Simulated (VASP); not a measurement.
# Si (a cell with a defect) in VASP: single point with r2SCAN

Aim: the single point of Si (a cell with a defect) with r2SCAN.

All numbers are computed with VASP 6.6.1; they aren't measurements. Logs are shortened: lines on timing, memory, paths and dates and some standing lists are left out, and cuts for length are marked.

### 1 The cell of the first run

The cell holds a defect, 17 atoms: a = 7.679 Å, b = 7.679 Å, c = 7.679 Å, α = 60.00°, β = 60.00°, γ = 60.00°.

### 2 Single point, r2SCAN

POSCAR reads:

```
Si
1.0
    0.0000000000      5.4300000000      5.4300000000
    5.4300000000      0.0000000000      5.4300000000
    5.4300000000      5.4300000000      0.0000000000
Si
17
Direct
   -0.0235814917      0.0018590239      0.0092299263
    0.1176678637      0.1225851750      0.1415325046
    0.0123310313     -0.0362078269      0.5111334254
    0.1151451197      0.1234419890      0.6175046041
   -0.0009539595      0.4938583794      0.0077795580
    0.1149210866      0.6305153775      0.1269818600
   -0.0011799263      0.4945360958      0.4987405157
    0.1367751381      0.5891095764      0.6368828729
    0.5121188766      0.0019256906      0.0089813076
    0.6096597606      0.1697656538      0.1104177716
    0.5092378453      0.0031483425      0.4782151934
    0.6435603131      0.1235794659      0.6173435543
    0.4846688766      0.5461790055     -0.0158154696
    0.6272973297      0.6305282689      0.1269746777
    0.5074211786      0.4946941068      0.4987651934
    0.6270568140      0.6315186924      0.6140925414
    0.3163295580      1.0504210866      0.8164693370
```

INCAR.step1 reads:

```
  PREC = Accurate
  ENCUT = 440
  ISMEAR = 0
  SIGMA = 0.02
  LREAL = F
  LASPH = T
  NELM = 120
  NBANDS = 48
  GGA = PE
  ALGO = Normal
  EDIFF = 1E-5
  LWAVE = T
  LCHARG = F
  GGA_COMPAT = F
```

INCAR.step2 reads:

```
  PREC = Accurate
  ENCUT = 440
  EDIFF = 1E-6
  ISMEAR = 0
  SIGMA = 0.02
  LREAL = F
  LASPH = T
  NELM = 120
  ALGO = Normal
  ISIF = 2
  LWAVE = F
  LCHARG = T
  METAGGA = R2SCAN
  LMIXTAU = T
  LELF = T
  LVHAR = T
  NBANDS = 48
  ISTART = 1
  GGA_COMPAT = F
```

KPOINTS reads:

```
Automatic mesh
0
Gamma
  2 2 2
```

Potentials or basis: VASP PAW PBE potentials, release 64 (Si).

On the command line:

```console
cat potpaw_PBE.64/Si/POTCAR > POTCAR
cp INCAR.step1 INCAR
mpirun -np 1 vasp_std > vasp.out
cp INCAR.step2 INCAR
mpirun -np 1 vasp_std > vasp.out
```

OUTCAR:

```text
PREC = Accurate
   ENCUT = 440
   EDIFF = 1E-6
   ISMEAR = 0
   LREAL = F
   LASPH = T
   NELM = 120
   ISIF = 2
   METAGGA = R2SCAN
   ISTART = 1

 ion  position               nearest neighbor table
   1  0.976  0.002  0.009-  10 2.32   6 2.33  17 2.39   4 2.46   2 2.47
   2  0.118  0.123  0.142-   5 2.33   3 2.33  17 2.37   1 2.47   9 2.47
   3  0.012  0.964  0.511-  12 2.33   4 2.33   2 2.33   8 2.35
   4  0.115  0.123  0.618-   3 2.33   7 2.33  17 2.38   1 2.46  11 2.47
   5  0.999  0.494  0.008-   2 2.33   6 2.33  14 2.33   8 2.33
   6  0.115  0.631  0.127-   1 2.33   7 2.33   5 2.33  13 2.33
   7  0.999  0.495  0.499-   4 2.33   8 2.33   6 2.33  16 2.33
   8  0.137  0.589  0.637-  15 2.33   7 2.33   5 2.33   3 2.35
   9  0.512  0.002  0.009-  10 2.32  14 2.33  17 2.39  12 2.46   2 2.47
  10  0.610  0.170  0.110-   1 2.32   9 2.32  11 2.32  13 2.36
  11  0.509  0.003  0.478-  10 2.32  16 2.33  17 2.37  12 2.47   4 2.47
  12  0.644  0.124  0.617-   3 2.33  15 2.33  17 2.38   9 2.46  11 2.47
  13  0.485  0.546  0.984-   6 2.33  14 2.33  16 2.33  10 2.36
  14  0.627  0.631  0.127-   9 2.33   5 2.33  15 2.33  13 2.33
  15  0.507  0.495  0.499-  12 2.33   8 2.33  14 2.33  16 2.33
  16  0.627  0.632  0.614-  11 2.33   7 2.33  15 2.33  13 2.33
  17  0.316  0.050  0.816-   2 2.37  11 2.37   4 2.38  12 2.38   9 2.39   1 2.39

  LATTYP: Found a face centered cubic cell.
 ALAT       =    10.8600000000

  Lattice vectors:

 A1 = (   0.0000000000,   5.4300000000,   5.4300000000)
 A2 = (   5.4300000000,   0.0000000000,   5.4300000000)
 A3 = (   5.4300000000,   5.4300000000,   0.0000000000)

Analysis of symmetry for initial positions (statically):
=====================================================================
 Subroutine PRICEL returns:
 Original cell was already a primitive cell.

 Routine SETGRP: Setting up the symmetry group for a
 face centered cubic supercell.

 Subroutine GETGRP returns: Found  1 space group operations
 (whereof  1 operations were pure point group operations)
 out of a pool of 48 trial point group operations.

The static configuration has the point symmetry C_1 .

Analysis of symmetry for dynamics (positions and initial velocities):
=====================================================================
 Subroutine PRICEL returns:
 Original cell was already a primitive cell.

 Routine SETGRP: Setting up the symmetry group for a
 face centered cubic supercell.

 Subroutine GETGRP returns: Found  1 space group operations
[... 122 lines left out ...]
   ISIF   =      2    stress and relaxation
   ISYM   =      2    0-nonsym 1-usesym 2-fastsym
   POTIM  = 0.5000    time-step for ionic-motion
   TEBEG  =    0.0;   TEEND  =   0.0 temperature during run
   PSTRESS=    0.0 pullay stress
   NELECT =      68.0000    total number of electrons
   NUPDOWN=      -1.0000    fix difference up-down
   EMIN   =  10.00;   EMAX   =-10.00  energy-range for DOS
   EFERMI =   0.00;   METHOD = LEGACY
   ISMEAR =     0;   SIGMA  =   0.02  broadening in eV -4-tet -1-fermi 0-gaus
   EFERMI_NEDOS =   21; number of points for ismear=-14 and -15
   IALGO  =     38    algorithm
   IMIX   =      4    mixing-type and parameters
     AMIX     =   0.40;   BMIX     =  1.00
     AMIX_MAG =   1.60;   BMIX_MAG =  1.00
  volume/ion in A,a.u.               =      18.84       127.11
  Fermi-wavevector in a.u.,A,eV,Ry     =   0.976715  1.845724 12.979587  0.953973
  Thomas-Fermi vector in A             =   2.107356
   LORBIT       =      0    0 simple, 1 ext, 2 COOP (PROOUT), +10 PAW based schemes
   METAGGA = R2SCAN    functional components
   LHFCALC =     F    Hartree Fock is set to
   AEXX    =    0.0000 exact exchange contribution
   IVDW    =     0    specifies the selected vdW correction
   LEPSILON=     F    determine dielectric tensor
   LRPA    =     F    only Hartree local field effects (RPA)
 non-spin polarized calculation
 Gauss-broadening in eV      SIGMA  =   0.02
  energy-cutoff  :      440.00
  volume of cell :      320.21
 maximum number of plane-waves:      6754
 NGX is ok and might be reduce to    54
   NGX = 27   NGY = 27   NGZ = 27

 number of electron      68.0000000 magnetization

 Free energy of the ion-electron system (eV)
  ---------------------------------------------------
  ext. energy  EPLUGINS =         0.00000000
  ---------------------------------------------------
  free energy    TOTEN  =      -144.22007202 eV

  energy without entropy =     -144.21740404  energy(sigma->0) =     -144.21873803

 E-fermi :   6.8418     XC(G=0): -10.1467

 val. band max:        6.8370396009   @ k =   0.0000   0.0000   0.0000
 cond. band min:       6.8466634988   @ k =   0.0000   0.5000   0.0000
 fundamental gap:      0.0096238979
 Fermi energy:         6.8418431216

 k-point     1 :       0.0000    0.0000    0.0000
  band No.  band energies     occupation
      1      -6.9560      2.00000
      2      -4.5306      2.00000
      3      -4.2351      2.00000
      4      -4.2177      2.00000
      5      -3.9362      2.00000
      6      -3.0521      2.00000
[... 381 lines left out ...]
     45      10.6683      0.00000
     46      10.7520      0.00000
 [bands above 46 left out]

------------------------ aborting loop because EDIFF is reached ----------------------------------------

  FORCE on cell =-STRESS in cart. coord.  units (eV):
  Direction    XX          YY          ZZ          XY          YZ          ZX
  --------------------------------------------------------------------------------------
  -------------------------------------------------------------------------------------
  Total        7.7219681      7.8418725      7.8525474      0.7277017      0.9868918     -0.7469158
  in kB       38.6375072     39.2374589     39.2908720      3.6411155      4.9379947     -3.7372552
  external PRESSURE =      39.0552794 kB  Pullay stress =       0.0000000 kB

 VOLUME and BASIS-vectors are now :
 -----------------------------------------------------------------------------
  energy-cutoff  :      440.00
  volume of cell :      320.21
      direct lattice vectors                 reciprocal lattice vectors
     0.000000000  5.430000000  5.430000000    -0.092081031  0.092081031  0.092081031
     5.430000000  0.000000000  5.430000000     0.092081031 -0.092081031  0.092081031
     5.430000000  5.430000000  0.000000000     0.092081031  0.092081031 -0.092081031

 POSITION                                       TOTAL-FORCE (eV/Angst)
 -----------------------------------------------------------------------------------
      0.06021      5.35207      5.31205         0.006479      0.002172      0.004077
      1.43416      1.40746      1.30457         0.004591      0.002886     -0.001453
      8.00885      2.84241      5.30035        -0.001757     -0.000324      0.001062
      4.02334      3.97829      1.29553        -0.005917      0.006961      0.006961
      2.72389      5.46706      8.10647        -0.004496     -0.001642     -0.000608
      4.11321      1.31353      4.04772        -0.002838     -0.001501     -0.000518
[... 9 lines left out ...]
      6.76367      6.73944      6.83406         0.002372      0.001098     -0.003726
      4.70722      6.15110      1.99146         0.003792      0.001461     -0.001720
 -----------------------------------------------------------------------------------
    total drift:                               -0.000134      0.000003      0.000035

  FREE ENERGIE OF THE ION-ELECTRON SYSTEM (eV)
  ---------------------------------------------------
  free  energy   TOTEN  =      -144.2200720163 eV

  energy  without entropy=     -144.2174040443  energy(sigma->0) =     -144.21873803
```

Run time: 15 min. Hardware: 1 thread of Intel Xeon 8259CL, shared host; peak memory 0.43 GiB.

What came out:

```
Free energy            : -144.2201 eV
Pressure               : 3.9 GPa
Largest force          : 0.017 eV/Å
Band gap on the k mesh : zero (bands 34 and 35 overlap by 0.01 eV)
```

Forces in eV/Å, atoms in the order of the input:
```
Si   0.006  0.002  0.004
Si   0.005  0.003 -0.001
Si  -0.002  0.000  0.001
Si  -0.006  0.007  0.007
Si  -0.004 -0.002 -0.001
Si  -0.003 -0.002 -0.001
Si   0.003  0.002  0.002
Si   0.012 -0.008  0.009
Si   0.007 -0.002 -0.004
Si  -0.003  0.006 -0.005
Si  -0.005 -0.008  0.007
Si  -0.005 -0.008 -0.005
Si  -0.011  0.009 -0.008
Si   0.000  0.000  0.002
Si   0.000 -0.001 -0.001
Si   0.002  0.001 -0.004
Si   0.004  0.001 -0.002
```

Caveat: the k points lie up to 0.50 Å⁻¹ apart; the PAW data sets were made with another functional, which shifts forces and pressure a little.
